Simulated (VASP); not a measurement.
# Which face does La expose?, part 2 of 5

Aim: compare the low-index faces of La at one level of theory.

VASP 6.6.1; PBE; plane waves and PAW (La).

So far. Step 3 (The bulk reference, job self-consistent run, k-mesh …): The run ends at a pressure of -0.10 GPa.

## (4) Surface relaxation, 8 atoms, face La(0001)

System of this step: La(0001). The cell holds 8 atoms: 8 La. Cell: a = 3.783 Å, b = 3.783 Å, c = 36.289 Å, α = 90.0°, β = 90.0°, γ = 60.0°. It derives from La. 8 layers of hcp La, cut at this functional's lattice. Vacuum lies along c.

All atoms relax at the fixed cell.

Contents of INCAR:

```
SYSTEM = La
PREC = Normal
ENCUT = 320
EDIFF = 1E-05
NELM = 120
ISMEAR = 1
SIGMA = 0.15
LREAL = .FALSE.
ALGO = Fast
GGA = PE
NBANDS = 54
LASPH = .TRUE.
LORBIT = 11
LWAVE = .FALSE.
LCHARG = .FALSE.
KPAR = 4
IBRION = 2
NSW = 40
ISIF = 2
EDIFFG = -0.03
POTIM = 0.4
MAXMIX = 40
```

Contents of POSCAR:

```
La
1.0
    3.7830110689      0.0000000000      0.0000000000
    1.8915055344      3.2761836885      0.0000000000
    0.0000000000      0.0000000000     36.2885365186
La
8
Direct
    0.6666666700      0.6666666700      0.2066768400
    0.0000000000      0.0000000000      0.2904834600
    0.6666666700      0.6666666700      0.3742900700
    0.0000000000      0.0000000000      0.4580966900
    0.6666666700      0.6666666700      0.5419033100
    0.0000000000      0.0000000000      0.6257099300
    0.6666666700      0.6666666700      0.7095165400
    0.0000000000      0.0000000000      0.7933231600
```

Contents of KPOINTS:

```
Automatic mesh
0
Gamma
9 9 1
0 0 0
```

PAW data sets: La (PBE family, release 64).

Started as:

```
$ mpirun -np 4 vasp_std
```

What it wrote:

```text
[banner, memory and clock lines left out]
running    4 mpi-ranks, on    1 nodes
 distrk:  each k-point on    1 cores,    4 groups
 distr:  one band on    1 cores,    1 groups

 POSCAR found type information on POSCAR La
 POSCAR found :  1 types and       8 ions
 LDA part: xc-table for (Slater+PW92), standard interpolation
 POSCAR, INCAR and KPOINTS ok, starting setup
 FFT: planning ... GRIDC
 FFT: planning ... GRID_SOFT
 FFT: planning ... GRID
 WAVECAR not read
 entering main loop
       N       E                     dE             d eps       ncg     rms          rms(c)
DAV:   1     0.121094425141E+04    0.12109E+04   -0.23421E+04  1376   0.141E+03
DAV:   2     0.362854083306E+03   -0.84809E+03   -0.82966E+03  1816   0.422E+02
DAV:   3     0.243767075408E+02   -0.33848E+03   -0.33526E+03  2056   0.290E+02
DAV:   4    -0.293948779956E+02   -0.53772E+02   -0.52507E+02  2336   0.118E+02
DAV:   5    -0.380687462365E+02   -0.86739E+01   -0.84307E+01  2568   0.539E+01    0.851E+00
RMM:   6    -0.541062756755E+02   -0.16038E+02   -0.43826E+01  1941   0.678E+01    0.116E+01
RMM:   7    -0.377778330006E+02    0.16328E+02   -0.27991E+01  1772   0.302E+01    0.596E+00
RMM:   8    -0.363105120214E+02    0.14673E+01   -0.11808E+01  2025   0.158E+01    0.402E+00
RMM:   9    -0.366772816427E+02   -0.36677E+00   -0.10784E+01  2121   0.830E+00    0.216E+00
RMM:  10    -0.370105084678E+02   -0.33323E+00   -0.52787E+00  2151   0.535E+00    0.106E+00
RMM:  11    -0.372281016245E+02   -0.21759E+00   -0.25351E+00  2105   0.491E+00    0.122E+00
RMM:  12    -0.374555291232E+02   -0.22743E+00   -0.20127E+00  2081   0.379E+00    0.105E+00
RMM:  13    -0.373966727237E+02    0.58856E-01   -0.11675E+00  2158   0.231E+00    0.593E-01
RMM:  14    -0.374297047804E+02   -0.33032E-01   -0.71616E-01  2190   0.168E+00    0.475E-01
RMM:  15    -0.374500732598E+02   -0.20368E-01   -0.43196E-01  2134   0.129E+00    0.275E-01
RMM:  16    -0.374805653587E+02   -0.30492E-01   -0.41191E-01  2142   0.127E+00    0.107E-01
RMM:  17    -0.375035816110E+02   -0.23016E-01   -0.24073E-01  2331   0.854E-01    0.116E-01
RMM:  18    -0.375266387266E+02   -0.23057E-01   -0.23349E-01  2328   0.689E-01    0.118E-01
RMM:  19    -0.375442090098E+02   -0.17570E-01   -0.17298E-01  2258   0.617E-01    0.199E-01
RMM:  20    -0.375595191177E+02   -0.15310E-01   -0.15775E-01  2122   0.670E-01    0.102E-01
RMM:  21    -0.375734613152E+02   -0.13942E-01   -0.14505E-01  2060   0.558E-01    0.673E-02
RMM:  22    -0.375856611279E+02   -0.12200E-01   -0.12242E-01  1693   0.442E-01    0.867E-02
RMM:  23    -0.375966368230E+02   -0.10976E-01   -0.11074E-01  1545   0.423E-01    0.107E-01
RMM:  24    -0.376066938099E+02   -0.10057E-01   -0.97441E-02  1455   0.387E-01    0.133E-01
RMM:  25    -0.376139326895E+02   -0.72389E-02   -0.83345E-02  1641   0.381E-01    0.137E-01
RMM:  26    -0.376187891033E+02   -0.48564E-02   -0.71191E-02  2039   0.409E-01    0.113E-01
RMM:  27    -0.376242281535E+02   -0.54391E-02   -0.59329E-02  1924   0.341E-01    0.947E-02
RMM:  28    -0.376293096516E+02   -0.50815E-02   -0.51008E-02  1990   0.329E-01    0.505E-02
RMM:  29    -0.376336295625E+02   -0.43199E-02   -0.43501E-02  1810   0.291E-01    0.198E-02
RMM:  30    -0.376379059121E+02   -0.42763E-02   -0.39806E-02  1699   0.271E-01    0.347E-02
RMM:  31    -0.376413555957E+02   -0.34497E-02   -0.33303E-02  1439   0.247E-01    0.357E-02
RMM:  32    -0.376443909255E+02   -0.30353E-02   -0.30908E-02  1350   0.234E-01    0.188E-02
RMM:  33    -0.376470829456E+02   -0.26920E-02   -0.27442E-02  1296   0.220E-01    0.154E-02
RMM:  34    -0.376496347293E+02   -0.25518E-02   -0.25524E-02  1264   0.202E-01    0.250E-02
RMM:  35    -0.376519972326E+02   -0.23625E-02   -0.22927E-02  1300   0.195E-01    0.430E-02
RMM:  36    -0.376540709412E+02   -0.20737E-02   -0.20938E-02  1261   0.183E-01    0.510E-02
RMM:  37    -0.376558432027E+02   -0.17723E-02   -0.18511E-02  1248   0.171E-01    0.548E-02
RMM:  38    -0.376577822375E+02   -0.19390E-02   -0.17524E-02  1274   0.165E-01    0.758E-02
RMM:  39    -0.376590511534E+02   -0.12689E-02   -0.15010E-02  1256   0.168E-01    0.713E-02
RMM:  40    -0.376602098491E+02   -0.11587E-02   -0.13874E-02  1283   0.152E-01    0.669E-02
RMM:  41    -0.376615222547E+02   -0.13124E-02   -0.12272E-02  1252   0.158E-01    0.807E-02
WARNING in EDDRMM: call to ZHEGV failed, returncode =   6  3     33
RMM:  42    -0.376623708573E+02   -0.84860E-03   -0.11228E-02  1322   0.148E-01    0.708E-02
RMM:  43    -0.376634227736E+02   -0.10519E-02   -0.10024E-02  1236   0.154E-01    0.802E-02
RMM:  44    -0.376643318909E+02   -0.90912E-03   -0.91855E-03  1235   0.137E-01    0.857E-02
RMM:  45    -0.376650142814E+02   -0.68239E-03   -0.81782E-03  1249   0.142E-01    0.802E-02
RMM:  46    -0.376656022339E+02   -0.58795E-03   -0.73994E-03  1271   0.149E-01    0.729E-02
RMM:  47    -0.376662019719E+02   -0.59974E-03   -0.66034E-03  1277   0.151E-01    0.725E-02
RMM:  48    -0.376667997069E+02   -0.59774E-03   -0.61032E-03  1256   0.142E-01    0.750E-02
RMM:  49    -0.376673535345E+02   -0.55383E-03   -0.54681E-03  1248   0.125E-01    0.797E-02
RMM:  50    -0.376678466200E+02   -0.49309E-03   -0.50244E-03  1229   0.117E-01    0.830E-02
RMM:  51    -0.376681882245E+02   -0.34160E-03   -0.45341E-03  1230   0.108E-01    0.786E-02
RMM:  52    -0.376686067110E+02   -0.41849E-03   -0.40803E-03  1206   0.111E-01    0.842E-02
RMM:  53    -0.376689789587E+02   -0.37225E-03   -0.37424E-03  1185   0.968E-02    0.873E-02
RMM:  54    -0.376692860031E+02   -0.30704E-03   -0.33777E-03  1186   0.943E-02    0.884E-02
RMM:  55    -0.376696175466E+02   -0.33154E-03   -0.30980E-03  1164   0.880E-02    0.931E-02
RMM:  56    -0.376697989912E+02   -0.18144E-03   -0.27473E-03  1162   0.845E-02    0.864E-02
RMM:  57    -0.376700114319E+02   -0.21244E-03   -0.25416E-03  1162   0.837E-02    0.848E-02
RMM:  58    -0.376702336920E+02   -0.22226E-03   -0.22738E-03  1130   0.812E-02    0.858E-02
RMM:  59    -0.376704419144E+02   -0.20822E-03   -0.21114E-03  1120   0.771E-02    0.871E-02
RMM:  60    -0.376706402601E+02   -0.19835E-03   -0.19159E-03  1099   0.740E-02    0.896E-02
RMM:  61    -0.376707639727E+02   -0.12371E-03   -0.17379E-03  1111   0.669E-02    0.898E-02
RMM:  62    -0.376709377258E+02   -0.17375E-03   -0.15652E-03  1076   0.685E-02    0.931E-02
RMM:  63    -0.376710729910E+02   -0.13527E-03   -0.14236E-03  1066   0.625E-02    0.945E-02
RMM:  64    -0.376712110752E+02   -0.13808E-03   -0.13053E-03  1059   0.672E-02    0.968E-02
RMM:  65    -0.376713188183E+02   -0.10774E-03   -0.11789E-03  1039   0.603E-02    0.976E-02
RMM:  66    -0.376714155252E+02   -0.96707E-04   -0.10845E-03  1028   0.640E-02    0.981E-02
RMM:  67    -0.376714895323E+02   -0.74007E-04   -0.97537E-04  1014   0.615E-02    0.977E-02
RMM:  68    -0.376715783600E+02   -0.88828E-04   -0.90584E-04  1018   0.652E-02    0.990E-02
RMM:  69    -0.376716716801E+02   -0.93320E-04   -0.82392E-04   982   0.574E-02    0.101E-01
RMM:  70    -0.376717450404E+02   -0.73360E-04   -0.76271E-04   985   0.591E-02    0.102E-01
RMM:  71    -0.376718775559E+02   -0.13252E-03   -0.69165E-04  1018   0.577E-02    0.109E-01
[...]
RMM:  87    -0.376717466087E+02    0.12207E-03   -0.19276E-04  1164   0.606E-02    0.624E-02
RMM:  88    -0.376717354484E+02    0.11160E-04   -0.15261E-04  1115   0.728E-02    0.589E-02
RMM:  89    -0.376717497087E+02   -0.14260E-04   -0.13748E-04  1013   0.561E-02    0.591E-02
RMM:  90    -0.376717512890E+02   -0.15804E-05   -0.13063E-04   988   0.585E-02    0.581E-02
RMM:  91    -0.376717232706E+02    0.28018E-04   -0.96456E-05  1001   0.581E-02    0.462E-02
RMM:  92    -0.376717386394E+02   -0.15369E-04   -0.92306E-05   947   0.646E-02    0.466E-02
RMM:  93    -0.376717524362E+02   -0.13797E-04   -0.71083E-05   937   0.518E-02    0.465E-02
RMM:  94    -0.376718335778E+02   -0.81142E-04   -0.77174E-05   908   0.546E-02    0.533E-02
RMM:  95    -0.376718531775E+02   -0.19600E-04   -0.58666E-05   895   0.504E-02    0.536E-02
RMM:  96    -0.376720094942E+02   -0.15632E-03   -0.14290E-04  1151   0.688E-02    0.657E-02
RMM:  97    -0.376720468279E+02   -0.37334E-04   -0.95794E-05  1071   0.650E-02    0.684E-02
RMM:  98    -0.376720496922E+02   -0.28643E-05   -0.69158E-05   936   0.576E-02
   1 F= -.37672050E+02 E0= -.37674942E+02  d E =-.376720E+02
 curvature:   0.00 expect dE= 0.000E+00 dE for cont linesearch  0.000E+00
 trial: gam= 0.00000 g(F)=  0.878E-02 g(S)=  0.000E+00 ort = 0.000E+00 (trialstep = 0.100E+01)
 search vector abs. value=  0.878E-02
 bond charge predicted
       N       E                     dE             d eps       ncg     rms          rms(c)
DAV:   1    -0.376741494547E+02   -0.21026E-02   -0.77094E-01  1792   0.333E+00    0.279E-01
RMM:   2    -0.376794496838E+02   -0.53002E-02   -0.72530E-02  1813   0.218E+00    0.222E-01
RMM:   3    -0.376834803749E+02   -0.40307E-02   -0.21649E-02  1868   0.749E-01    0.417E-01
RMM:   4    -0.376837626983E+02   -0.28232E-03   -0.54951E-03  2005   0.297E-01    0.409E-01
RMM:   5    -0.376803661411E+02    0.33966E-02   -0.35422E-03  1869   0.310E-01    0.171E-01
RMM:   6    -0.376799367442E+02    0.42940E-03   -0.36835E-03  1983   0.271E-01    0.846E-02
RMM:   7    -0.376798430011E+02    0.93743E-04   -0.10845E-03  2083   0.103E-01    0.710E-02
RMM:   8    -0.376796253444E+02    0.21766E-03   -0.31617E-04  1797   0.821E-02    0.522E-02
RMM:   9    -0.376798873368E+02   -0.26199E-03   -0.86296E-04  1765   0.147E-01    0.840E-02
RMM:  10    -0.376798088628E+02    0.78474E-04   -0.16882E-04  1455   0.647E-02    0.824E-02
RMM:  11    -0.376798622616E+02   -0.53399E-04   -0.16021E-04  1326   0.737E-02    0.823E-02
RMM:  12    -0.376798699057E+02   -0.76441E-05   -0.12661E-04  1274   0.665E-02    0.715E-02
RMM:  13    -0.376799465170E+02   -0.76611E-04   -0.18622E-04  1294   0.713E-02    0.712E-02
RMM:  14    -0.376799688057E+02   -0.22289E-04   -0.16079E-04  1420   0.834E-02    0.630E-02
RMM:  15    -0.376800375919E+02   -0.68786E-04   -0.18527E-04  1285   0.724E-02    0.655E-02
RMM:  16    -0.376798526729E+02    0.18492E-03   -0.41532E-05  1078   0.864E-02    0.547E-02
RMM:  17    -0.376797647253E+02    0.87948E-04   -0.35107E-05  1045   0.655E-02    0.487E-02
RMM:  18    -0.376797448420E+02    0.19883E-04   -0.20815E-05   910   0.739E-02    0.477E-02
RMM:  19    -0.376796372661E+02    0.10758E-03   -0.11401E-04  1384   0.815E-02    0.463E-02
RMM:  20    -0.376796425269E+02   -0.52608E-05   -0.37728E-05  1020   0.814E-02
   2 F= -.37679643E+02 E0= -.37683056E+02  d E =-.759283E-02
[...]
3 F= -.37697785E+02 E0= -.37701614E+02  d E =-.257350E-01
[...]
4 F= -.37703082E+02 E0= -.37706143E+02  d E =-.310324E-01
 curvature:  -5.03 expect dE=-0.667E-02 dE for cont linesearch -0.634E-02
 ZBRENT: bracketing found
 ZBRENT: interpolating
 opt :   7.4497  next Energy=   -37.707325 (dE=-0.353E-01)
 bond charge predicted
       N       E                     dE             d eps       ncg     rms          rms(c)
DAV:   1    -0.376738194373E+02    0.29254E-01   -0.49458E+00  1700   0.851E+00    0.654E-01
RMM:   2    -0.376911690831E+02   -0.17350E-01   -0.30482E-01  1750   0.518E+00    0.368E-01
RMM:   3    -0.377029808220E+02   -0.11812E-01   -0.12451E-01  2012   0.152E+00    0.114E-01
RMM:   4    -0.377049960217E+02   -0.20152E-02   -0.20080E-02  2094   0.544E-01    0.742E-02
RMM:   5    -0.377055818251E+02   -0.58580E-03   -0.62019E-03  2131   0.262E-01    0.487E-02
RMM:   6    -0.377058411054E+02   -0.25928E-03   -0.23913E-03  2033   0.165E-01    0.408E-02
RMM:   7    -0.377059810060E+02   -0.13990E-03   -0.13201E-03  1859   0.135E-01    0.374E-02
RMM:   8    -0.377060661348E+02   -0.85129E-04   -0.78832E-04  1757   0.116E-01    0.370E-02
RMM:   9    -0.377061232922E+02   -0.57157E-04   -0.53527E-04  1690   0.106E-01    0.368E-02
RMM:  10    -0.377061618417E+02   -0.38549E-04   -0.35529E-04  1627   0.957E-02    0.370E-02
RMM:  11    -0.377062045085E+02   -0.42667E-04   -0.25486E-04  1588   0.945E-02    0.454E-02
RMM:  12    -0.377062584811E+02   -0.53973E-04   -0.20422E-04  1594   0.939E-02    0.609E-02
RMM:  13    -0.377062740138E+02   -0.15533E-04   -0.15275E-04  1438   0.860E-02    0.600E-02
RMM:  14    -0.377062771564E+02   -0.31426E-05   -0.10625E-04  1318   0.878E-02    0.573E-02
RMM:  15    -0.377062953144E+02   -0.18158E-04   -0.81901E-05  1274   0.817E-02    0.567E-02
RMM:  16    -0.377062942090E+02    0.11054E-05   -0.60819E-05  1224   0.790E-02
   5 F= -.37706294E+02 E0= -.37709963E+02  d E =-.342445E-01
 curvature:  -3.37 expect dE=-0.194E-03 dE for cont linesearch -0.139E-04
 trial: gam=-0.01507 g(F)=  0.578E-04 g(S)=  0.000E+00 ort = 0.190E-03 (trialstep = 0.229E+01)
 search vector abs. value=  0.541E-04
 reached required accuracy - stopping structural energy minimisation
```

Elapsed: 3.7 min, on 4 MPI ranks of Intel Xeon 6975P-C (Granite Rapids), shared host; peak memory 1.2 GiB.

From OUTCAR (step 4):

```text
  LATTYP: Found a hexagonal cell.
 ALAT       =     3.7830110689
 C/A-ratio  =     9.5925007508

 Subroutine GETGRP returns: Found 12 space group operations
 (whereof  6 operations were pure point group operations)

The static configuration has the point symmetry C_3v.
 The point group associated with its full space group is D_3d.

 Found     12 irreducible k-points:

   k-points           NKPTS =     12   k-points in BZ     NKDIM =     12   number of bands    NBANDS=     54

   dimension x,y,z NGX =    18 NGY =   18 NGZ =  160
   dimension x,y,z NGXF=    36 NGYF=   36 NGZF=  320

   ENCUT  =  320.0 eV  23.52 Ry    4.85 a.u.   5.52  5.52 52.93*2*pi/ulx,y,z

   NELECT =      88.0000    total number of electrons

 E-fermi :   4.1981

 k-point     1 :       0.0000    0.0000    0.0000
  band No.  band energies     occupation
    ...
     36       2.0705      2.00000
     37       2.3519      2.00000
     38       2.5026      2.00000
     39       2.5356      2.00000
     40       2.5486      2.00000
     41       4.4173     -0.05869
     42       4.4501     -0.03885
     43       4.8828     -0.00000
     44       5.0640     -0.00000
     45       5.0927     -0.00000
    ...

 k-point     2 :       0.1111   -0.0000    0.0000
  band No.  band energies     occupation
    ...
     36       2.3576      2.00000
     37       2.6413      2.00000
     38       2.7884      2.00000
     39       2.8352      2.00000
     40       2.8437      2.00000
     41       4.2757      0.24104
     42       4.3508     -0.05375
     43       4.6523     -0.00016
     44       4.6624     -0.00011
     45       4.7658     -0.00000
    ...

  Total       -1.3479114     -1.3479114      0.0378705      0.0000000      0.0000000      0.0000000
  in kB       -4.8017177     -4.8017177      0.1349075      0.0000000      0.0000000      0.0000000
  external PRESSURE =      -3.1561760 kB  Pullay stress =       0.0000000 kB

  energy-cutoff  :      320.00
  volume of cell :      449.75
      direct lattice vectors                 reciprocal lattice vectors
     3.783011069  0.000000000  0.000000000     0.264339697 -0.152616595  0.000000000
     1.891505534  3.276183689  0.000000000     0.000000000  0.305233191  0.000000000
     0.000000000  0.000000000 36.288536519     0.000000000  0.000000000  0.027556912

 POSITION                                       TOTAL-FORCE (eV/Angst)
 -----------------------------------------------------------------------------------
      3.78301      2.18412      7.54210        -0.000000     -0.000000      0.012757
      0.00000      0.00000     10.46316         0.000000      0.000000     -0.005417
      3.78301      2.18412     13.61618        -0.000000     -0.000000     -0.017116
      0.00000      0.00000     16.60359         0.000000      0.000000     -0.016235
      3.78301      2.18412     19.68495        -0.000000      0.000000      0.016235
      0.00000      0.00000     22.67236         0.000000      0.000000      0.017116
      3.78301      2.18412     25.82538        -0.000000     -0.000000      0.005417
      0.00000      0.00000     28.74644         0.000000      0.000000     -0.012757
 -----------------------------------------------------------------------------------
    total drift:                               -0.000103     -0.000059      0.000008

  FREE ENERGIE OF THE ION-ELECTRON SYSTEM (eV)
  ---------------------------------------------------
  free  energy   TOTEN  =       -37.7062942090 eV

  energy  without entropy=      -37.7173009726  energy(sigma->0) =      -37.70996313

 total charge
# of ion       s       p       d       f       tot
--------------------------------------------------
    1        2.068   5.554   0.858   0.083   8.563
    2        2.070   5.561   0.874   0.080   8.586
    3        2.069   5.559   0.871   0.079   8.578
    4        2.070   5.558   0.874   0.081   8.583
    5        2.070   5.558   0.874   0.081   8.583
    6        2.069   5.559   0.871   0.079   8.578
    7        2.070   5.561   0.874   0.080   8.586
    8        2.068   5.554   0.858   0.083   8.563
--------------------------------------------------
tot         16.555  44.465   6.954   0.646  68.620

[... 1 part as in an earlier step ...]

[... 7 further parts left out ...]
```

The run keeps the 12 symmetry operations of its start, so it cannot find a distortion of lower symmetry.

The steps of the relaxation:

| step | energy less that of the first step (eV) | largest force (eV/Å) |
| --- | --- | --- |
| 1 | 0.0000 | 0.2715 |
| 2 | -0.0076 | 0.2178 |
| 3 | -0.0257 | 0.1320 |
| 4 | -0.0310 | 0.0965 |
| 5 | -0.0342 | 0.0171 |

The atoms that moved most (Å):

| atom | dx | dy | dz | length |
| --- | --- | --- | --- | --- |
| La7 | 0.000 | 0.000 | 0.078 | 0.078 |
| La2 | 0.000 | 0.000 | -0.078 | 0.078 |
| La1 | 0.000 | 0.000 | 0.042 | 0.042 |
| La8 | 0.000 | 0.000 | -0.042 | 0.042 |
| La3 | 0.000 | 0.000 | 0.034 | 0.034 |
| La6 | 0.000 | 0.000 | -0.034 | 0.034 |
| La4 | 0.000 | 0.000 | -0.020 | 0.020 |
| La5 | 0.000 | 0.000 | 0.020 | 0.020 |

The relaxed structure:

```cif
data_structure
_symmetry_space_group_name_H-M 'P 1'
_symmetry_Int_Tables_number 1
_cell_length_a 3.7830
_cell_length_b 3.7830
_cell_length_c 36.2885
_cell_angle_alpha 90.000
_cell_angle_beta 90.000
_cell_angle_gamma 60.000
_cell_volume 449.75
loop_
_atom_site_label
_atom_site_type_symbol
_atom_site_fract_x
_atom_site_fract_y
_atom_site_fract_z
_atom_site_occupancy
La1 La 0.66667 0.66667 0.20784 1
La2 La 0.00000 0.00000 0.28833 1
La3 La 0.66667 0.66667 0.37522 1
La4 La 0.00000 0.00000 0.45754 1
La5 La 0.66667 0.66667 0.54246 1
La6 La 0.00000 0.00000 0.62478 1
La7 La 0.66667 0.66667 0.71167 1
La8 La 0.00000 0.00000 0.79216 1
```

Numbers from this step:

* electronic cycles: 175
* electrons: 88
* free energy (TOTEN): -37.71 eV
* energy at zero smearing: -37.71 eV
* Fermi energy: 4.198 eV

The run ended after 5 ionic steps, 0.034 eV below its first step, once the forces on the free atoms met EDIFFG = -0.03.

(Continued in part 3 of 5.)

[Lines on the potential files, build, host, timing and source positions are cut from VASP's logs without a mark.]

[Logs are printed without paths, hosts, clocks, repeated set-up lines and the standing remarks that a program may print on its own settings, such as how far it seeks lower states.]

[Hosts, paths, dates, database ids (printed as entryN), source tags and the programs' standing remarks are cut or masked in the printed files.]

[Runs that stopped without an error message from VASP are left out.]

[In band tables of VASP the shares of atoms and orbitals are scaled to a sum of 1 inside the atoms' spheres.]
